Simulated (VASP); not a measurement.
OSZICAR of a VASP run on Mg2Sn (space group Fm-3m):

### OSZICAR
```
       N       E                     dE             d eps       ncg     rms          rms(c)
DAV:   1     0.709488988892E+02    0.70949E+02   -0.66026E+03   260   0.104E+03
DAV:   2    -0.427968857438E+01   -0.75229E+02   -0.73510E+02   260   0.244E+02
DAV:   3    -0.915138329298E+01   -0.48717E+01   -0.48453E+01   340   0.705E+01
DAV:   4    -0.924891475487E+01   -0.97531E-01   -0.97523E-01   300   0.108E+01
DAV:   5    -0.925303188746E+01   -0.41171E-02   -0.41171E-02   367   0.195E+00    0.341E+00
DAV:   6    -0.893764934752E+01    0.31538E+00   -0.35220E-01   310   0.264E+00    0.187E+00
DAV:   7    -0.885286698904E+01    0.84782E-01   -0.25846E-01   300   0.308E+00    0.467E-01
DAV:   8    -0.885126294057E+01    0.16040E-02   -0.28126E-02   305   0.192E+00    0.214E-01
DAV:   9    -0.885085132483E+01    0.41162E-03   -0.66728E-03   320   0.722E-01    0.896E-02
DAV:  10    -0.885050790393E+01    0.34342E-03   -0.69609E-04   285   0.143E-01    0.254E-02
DAV:  11    -0.885049600630E+01    0.11898E-04   -0.57229E-05   341   0.528E-02    0.150E-02
DAV:  12    -0.885048692710E+01    0.90792E-05   -0.37632E-05   290   0.316E-02    0.569E-03
DAV:  13    -0.885048718816E+01   -0.26105E-06   -0.20914E-06   290   0.992E-03
   1 F= -.88504872E+01 E0= -.88501428E+01  d E =-.688824E-03
```

**Question.** Which electronic solver shows in the log?

**Answer.** It is blocked Davidson (ALGO = Normal, or the opening steps of other solvers). The INCAR had ALGO = Normal.

**Question.** Can the final energy be trusted as converged?

**Answer.** Self-consistency was reached. It stopped with EDIFF = 1E-6, NELM = 100 (LDA (Ceperley-Alder, Perdew-Zunger), plane waves, VASP's LDA PAW potentials (set 64)).

The structure is a typed Mg2Sn crystal. The cell was not relaxed at this level. The k-mesh is coarse (spacing up to 0.32 per Å, 2π included), so the numbers may not be converged in it.
